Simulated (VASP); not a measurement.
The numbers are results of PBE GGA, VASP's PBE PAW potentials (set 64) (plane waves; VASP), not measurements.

VASP ran on this input.

**INCAR**
```
SYSTEM = Re
PREC = Accurate; ENCUT = 480; LREAL = .FALSE.
LASPH = .TRUE.
EDIFF = 1E-7; NELM = 100; ALGO = Normal
LMAXMIX = 6
ISMEAR = 1; SIGMA = 0.1
GGA = PE
ISIF = 2
LWAVE = .FALSE.; LCHARG = .FALSE.
```

### KPOINTS
```
Automatic mesh
0
Gamma
14 14 8
0 0 0
```

POSCAR:
```
Re
1.0
  1.4138492038  -2.4008417029   0.0000000000
  1.4138492038   2.4008417029   0.0000000000
  0.0000000000   0.0000000000   4.4856314381
Re
2
Cartesian
  1.4138492038   0.8002821682   1.1214078595
  1.4138492038  -0.8002821682   3.3642235786
```

POTCAR, in this order: Re (PBE.64 set). Program: vasp_std.

What VASP printed:

### OSZICAR
```
       N       E                     dE             d eps       ncg     rms          rms(c)
DAV:   1     0.252872741714E+02    0.25287E+02   -0.66980E+03 11667   0.150E+03
DAV:   2    -0.205050845187E+02   -0.45792E+02   -0.39591E+02 10328   0.321E+02
DAV:   3    -0.259698939487E+02   -0.54648E+01   -0.44542E+01 10889   0.210E+02
DAV:   4    -0.262767622720E+02   -0.30687E+00   -0.27072E+00 11499   0.240E+01
DAV:   5    -0.262891224275E+02   -0.12360E-01   -0.11360E-01 11005   0.303E+00    0.401E+01
DAV:   6    -0.251967360543E+02    0.10924E+01   -0.11641E+00 11770   0.336E+01    0.156E+01
DAV:   7    -0.248466430346E+02    0.35009E+00   -0.74806E-01 12186   0.259E+01    0.797E-01
DAV:   8    -0.248320390837E+02    0.14604E-01   -0.14050E-02 12385   0.184E+00    0.299E-01
DAV:   9    -0.248314724272E+02    0.56666E-03   -0.44358E-04 12092   0.210E-01    0.406E-02
DAV:  10    -0.248314884335E+02   -0.16006E-04   -0.44038E-05 11207   0.700E-02    0.718E-03
DAV:  11    -0.248314881903E+02    0.24317E-06   -0.66813E-07  8640   0.190E-02    0.290E-03
DAV:  12    -0.248314873991E+02    0.79116E-06   -0.62558E-08  5798   0.644E-03    0.132E-03
DAV:  13    -0.248314873796E+02    0.19497E-07   -0.28286E-08  5604   0.801E-03
   1 F= -.24831487E+02 E0= -.24831560E+02  d E =0.216577E-03
```

### OUTCAR
```
------------------------ aborting loop because EDIFF is reached ----------------------------------------
  FORCE on cell =-STRESS in cart. coord.  units (eV):
  Direction    XX          YY          ZZ          XY          YZ          ZX
  --------------------------------------------------------------------------------------
  Total       -2.1874673     -0.9139847     -0.8021822      0.0000000      0.0000000      0.0000000
  in kB     -115.0885049    -48.0871788    -42.2049533      0.0000000      0.0000000      0.0000000
  external PRESSURE =     -68.4602123 kB  Pullay stress =       0.0000000 kB
  volume of cell :       30.45
      direct lattice vectors                 reciprocal lattice vectors
     1.413849204 -2.400841703  0.000000000     0.353644504 -0.208260294  0.000000000
     1.413849204  2.400841703  0.000000000     0.353644504  0.208260294  0.000000000
     0.000000000  0.000000000  4.485631438     0.000000000  0.000000000  0.222934054
 POSITION                                       TOTAL-FORCE (eV/Angst)
 -----------------------------------------------------------------------------------
      1.41385      0.80028      1.12141         0.000000      0.035428      0.000000
      1.41385     -0.80028      3.36422         0.000000     -0.035428      0.000000
 -----------------------------------------------------------------------------------
    total drift:                                0.000000     -0.000000      0.000000
  FREE ENERGIE OF THE ION-ELECTRON SYSTEM (eV)
  ---------------------------------------------------
  free  energy   TOTEN  =       -24.8314873796 eV

  energy  without entropy=      -24.8317039562  energy(sigma->0) =      -24.83155957
```
(Selected blocks of OUTCAR.)

The compound is Re in the hcp structure. This cell was strained or had an atom moved on purpose.
